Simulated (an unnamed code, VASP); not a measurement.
# SbSeBr (1T-SbSeBr, 1 layer) in two plane-wave programs, part 2 of 2

One calculation is typed for both programs; each brings its own data sets. How far apart do they land? Of the first pair: The structure shown is the start of the unnamed-code relaxation below; VASP solves that cell, so the two are compared at the walk's first step.

VASP 6.6.1 and the unnamed code.

So far: Set-up; the unnamed code: relaxation, PBE; VASP: single point, PBE, start cell, pair 1.

## (3) VASP: single point, PBE, start cell, pair 1 (continued)

Level of this step: VASP Kohn-Sham DFT of a periodic cell, PBE, VASP PAW PBE potentials, recommended; plane waves and PAW (Br, Sb, Se) (VASP).

Numbers of over 12 decimals in the logs are rounded to 6 here.

OUTCAR, selected parts (step 3):

```text
 ion  position               nearest neighbor table
   1  0.667  0.333  0.419-   2 2.82   2 2.82   2 2.82
   2  0.000  0.000  0.503-   3 2.76   3 2.76   3 2.76   1 2.82   1 2.82   1 2.82
   3  0.333  0.667  0.581-   2 2.76   2 2.76   2 2.76

----------------------------------------------------------------------------------------

  volume of cell :     263.2361

  direct lattice vectors                    reciprocal lattice vectors
     4.120000000  0.000000000  0.000000000     0.242718447  0.140133560  0.000000000
    -2.060000000  3.568024664  0.000000000     0.000000000  0.280267121  0.000000000
     0.000000000  0.000000000 17.906900633     0.000000000  0.000000000  0.055844393

 Following reciprocal coordinates:
            Coordinates               Weight
  0.000000  0.000000  0.000000      1.000000
  0.083333  0.000000  0.000000      6.000000
  0.166667  0.000000  0.000000      6.000000
  0.250000  0.000000  0.000000      6.000000
  0.333333 -0.000000  0.000000      6.000000
  0.416667  0.000000  0.000000      6.000000
  0.500000  0.000000  0.000000      3.000000
  0.083333  0.083333  0.000000      6.000000
  0.166667  0.083333  0.000000     12.000000
  0.250000  0.083333  0.000000     12.000000
  0.333333  0.083333  0.000000     12.000000
  0.416667  0.083333  0.000000     12.000000
  0.166667  0.166667  0.000000      6.000000
  0.250000  0.166667  0.000000     12.000000
  0.333333  0.166667  0.000000     12.000000
  0.416667  0.166667  0.000000      6.000000
  0.250000  0.250000  0.000000      6.000000
  0.333333  0.250000  0.000000     12.000000
  0.333333  0.333333  0.000000      2.000000
   k-points           NKPTS =     19   k-points in BZ     NKDIM =     19   number of bands    NBANDS=     16
   number of dos      NEDOS =    301   number of ions     NIONS =      3
   total plane-waves  NPLWV = 143360
   dimension x,y,z NGX =    32 NGY =   32 NGZ =  140
   dimension x,y,z NGXF=    64 NGYF=   64 NGZF=  280
   ions per type =               1   1   1
[...]
16       5.2628      0.00000

 k-point     8 :       0.0833    0.0833    0.0000
  band No.  band energies     occupation
      1     -18.0781      2.00000
      2     -15.5733      2.00000
      3     -10.2802      2.00000
      4      -6.1943      2.00000
      5      -5.9866      2.00000
      6      -5.1375      2.00000
      7      -4.3972      2.00000
      8      -4.3079      2.00000
      9      -2.9081      1.99997
     10      -1.2597      0.00000
     11      -0.3580      0.00000
     12       0.0414      0.00000
     13       2.6707      0.00000
     14       2.9060      0.00000
     15       3.8267      0.00000
     16       3.9611      0.00000

 k-point     9 :       0.1667    0.0833    0.0000
  band No.  band energies     occupation
      1     -17.9662      2.00000
      2     -15.4370      2.00000
      3     -10.6320      2.00000
      4      -6.7110      2.00000
      5      -6.3368      2.00000
      6      -5.4578      2.00000
      7      -4.4335      2.00000
      8      -4.2643      2.00000
      9      -2.8313      1.99985
     10      -0.8365      0.00000
     11       0.1064      0.00000
     12       0.5426      0.00000
     13       2.8499      0.00000
     14       3.1542      0.00000
     15       3.6639      0.00000
     16       4.3117      0.00000

 k-point    10 :       0.2500    0.0833    0.0000
  band No.  band energies     occupation
      1     -17.8297      2.00000
      2     -15.2545      2.00000
      3     -11.0920      2.00000
      4      -7.2079      2.00000
      5      -6.5478      2.00000
      6      -5.7806      2.00000
      7      -4.4910      2.00000
      8      -4.2001      2.00000
      9      -2.9813      1.99999
     10      -0.5310      0.00000
     11       0.6630      0.00000
     12       1.1296      0.00000
     13       2.9656      0.00000
     14       3.4733      0.00000
     15       3.9204      0.00000
     16       4.5481      0.00000

------------------------ aborting loop because EDIFF is reached ----------------------------------------

 vacuum level on the upper side and lower side of the slab       (xc-potential included)         0.122        -0.138

  FORCE on cell =-STRESS in cart. coord.  units (eV):
  Direction    XX          YY          ZZ          XY          YZ          ZX
  --------------------------------------------------------------------------------------
  augment   -28.00427   -28.00427   -28.51031     0.00000     0.00000    -0.00000
  -------------------------------------------------------------------------------------
  Total        2.9388936      2.9388936      4.0514013      0.0000000      0.0000000      0.0000000
  in kB       17.8874716     17.8874716     24.6587101      0.0000000      0.0000000      0.0000000
  external PRESSURE =      20.1445511 kB  Pullay stress =       0.0000000 kB

 VOLUME and BASIS-vectors are now :
 -----------------------------------------------------------------------------
  energy-cutoff  :      520.00
  volume of cell :      263.24
      direct lattice vectors                 reciprocal lattice vectors
     4.120000000  0.000000000  0.000000000     0.242718447  0.140133560  0.000000000
    -2.060000000  3.568024664  0.000000000     0.000000000  0.280267121  0.000000000
     0.000000000  0.000000000 17.906900633     0.000000000  0.000000000  0.055844393

 POSITION                                       TOTAL-FORCE (eV/Angst)
 -----------------------------------------------------------------------------------
      2.06000      1.18934      7.50000        -0.000000      0.000000     -1.749689
      0.00000      0.00000      9.01336         0.000000     -0.000000      0.740442
     -0.00000      2.37868     10.40690         0.000000     -0.000000      1.009247
 -----------------------------------------------------------------------------------
    total drift:                               -0.000000      0.000000     -0.000260

  FREE ENERGIE OF THE ION-ELECTRON SYSTEM (eV)
  ---------------------------------------------------
  free  energy   TOTEN  =       -10.2267138485 eV

  energy  without entropy=      -10.2266268751  energy(sigma->0) =      -10.22667036

 vacuum level on the upper side and lower side of the slab         3.166         2.898

[... 9 further parts left out ...]
```

## (4) Differences

Known differences besides the potentials themselves: the data sets hold 38 valence electrons in the unnamed code (on its default PAW (the set named soft_2) files) and 18 in VASP; the cutoff is 420 eV in the unnamed code and 520 eV in VASP. Total energies have different zeros and are not compared.

Forces (eV/Å; atoms numbered as in POSCAR):

| atom | unnamed code x, y, z | VASP x, y, z |
| --- | --- | --- |
| Br1 | 0.000, 0.000, -1.767 | 0.000, 0.000, -1.750 |
| Sb2 | 0.000, 0.000, 0.769 | 0.000, 0.000, 0.740 |
| Se3 | 0.000, 0.000, 0.998 | 0.000, 0.000, 1.009 |

The forces differ by 12 meV/Å r.m.s., which is 1.6 % of the r.m.s. force of 0.717 eV/Å (both taken over all components). Where the cell holds vacuum, a pressure given here is an average over it and none of the material.

## (5) the unnamed code: relaxation, PBE

This run makes the geometry at which the two programs are then compared.

The structure compared here is the end of the unnamed-code relaxation.

This is the run of step 2 again, met here at its other cell.

## (6) VASP: single point, PBE, cell relaxed in part, pair 2

The same cell, functional, mesh and smearing now go to VASP, with its own data sets.

The input, INCAR:

```
SYSTEM = SbSeBr
  ALGO = Normal
  DIPOL = 0.5 0.5 0.501
  EDIFF = 1E-6
  ENCUT = 520
  GGA = PE
  IDIPOL = 3
  ISIF = 2
  ISMEAR = -1
  LASPH = .True.
  LCHARG = .False.
  LDIPOL = .True.
  LREAL = .False.
  LWAVE = .False.
  NBANDS = 16
  NELM = 100
  PREC = Accurate
  SIGMA = 0.05
```

The input, POSCAR:

```
SbSeBr
1.0
    4.0779232877      0.0000000000      0.0000000000
   -2.0389616438      3.5315851618      0.0000000000
    0.0000000000      0.0000000000     17.9069006329
Br Sb Se
1 1 1
Direct
    0.6666666667      0.3333333333      0.4023501378
    0.0000000000      0.0000000000      0.5077214106
    0.3333333333      0.6666666667      0.5932740356
```

The input, KPOINTS:

```
k-points
0
Gamma
  12 12 1
  0 0 0
```

The projector-augmented-wave data sets are Br, Sb and Se (PBE family, release 64).

Command:

```sh
$ mpirun -np 1 vasp_std > vasp.out
```

What it wrote:

```text
[... set-up lines as in an earlier step ...]
 entering main loop
N       E                     dE             d eps       ncg     rms          rms(c)
DAV:   1     0.126542239657E+03    0.12654E+03   -0.56038E+03   608   0.794E+02
DAV:   2     0.530145468337E+01   -0.12124E+03   -0.11340E+03  1008   0.143E+02
DAV:   3    -0.106461491289E+02   -0.15948E+02   -0.15790E+02   720   0.619E+01
DAV:   4    -0.109744609889E+02   -0.32831E+00   -0.32811E+00   832   0.111E+01
[...]
DAV:  17    -0.105839693327E+02   -0.48559E-05   -0.24852E-07   656   0.194E-03    0.691E-04
DAV:  18    -0.105839735129E+02   -0.41802E-05   -0.39273E-07   608   0.206E-03    0.194E-04
DAV:  19    -0.105839741798E+02   -0.66694E-06   -0.68372E-08   648   0.906E-04
   1 F= -.10583974E+02 E0= -.10583974E+02  d E =-.455777E-06
```

From OUTCAR (step 6):

```text
 POSITION                                       TOTAL-FORCE (eV/Angst)
 -----------------------------------------------------------------------------------
      2.03896      1.17720      7.20484        -0.000000      0.000000      0.017042
      0.00000      0.00000      9.09172        -0.000000      0.000000     -0.027929
     -0.00000      2.35439     10.62370         0.000000     -0.000000      0.010888
 -----------------------------------------------------------------------------------
    total drift:                                0.000000     -0.000000     -0.000140

  FREE ENERGIE OF THE ION-ELECTRON SYSTEM (eV)
  ---------------------------------------------------
  free  energy   TOTEN  =       -10.5839741798 eV

  energy  without entropy=      -10.5839737241  energy(sigma->0) =      -10.58397395
```

## (7) Comparison

What differs besides the data sets and the points named for the pairs above, as far as they apply: the data sets hold 38 valence electrons in the unnamed code (on its default PAW (the set named soft_2) files) and 18 in VASP; the unnamed code's pressure holds a Pulay correction, VASP's none. Total energies have different zeros and are not compared.

Both answers:

| quantity | unnamed code | VASP | difference |
| --- | --- | --- | --- |
| pressure (GPa) | 0.00 | -0.01 | +0.02 |
| gap on the k mesh (eV) | 1.223 | 1.210 | +0.013 |

The largest component of a force difference here is 29 meV/Å. A gap on the mesh is an upper bound, since the band edges may lie between its points. Where the cell holds vacuum, a pressure given here is an average over it and none of the material.

## (8) Outcome

| Property | Result |
| --- | --- |
| r.m.s. force difference (single point, PBE, start cell, pair 1) | 1.6 % of the r.m.s. force |
| difference in gap on the k mesh (single point, PBE, cell relaxed in part, pair 2) | 0.013 eV |
| r.m.s. force difference (single point, PBE, cell relaxed in part, pair 2) | 12 meV/Å |

The r.m.s. force difference is 12 meV/Å (single point, PBE, cell relaxed in part, pair 2), at about the 12 meV/Å picked in this series as the mark of a large difference. The data sets hold unlike numbers of valence electrons (38 in the unnamed code and 18 in VASP), so part of the differences may come from the potentials. Such differences can come from data sets, numerical settings and the points named under the comparisons, not from the functional's error against experiment.

[Lines on the potential files, build, host, timing and source positions are cut from VASP's logs without a mark.]

[Logs are printed without paths, hosts, clocks, repeated set-up lines and the standing remarks that a program may print on its own settings, such as how far it seeks lower states.]

[Hosts, paths, dates, database ids (printed as entryN), source tags and the programs' standing remarks are cut or masked in the printed files.]

[VASP runs that did not converge can be left out without a line of their own.]
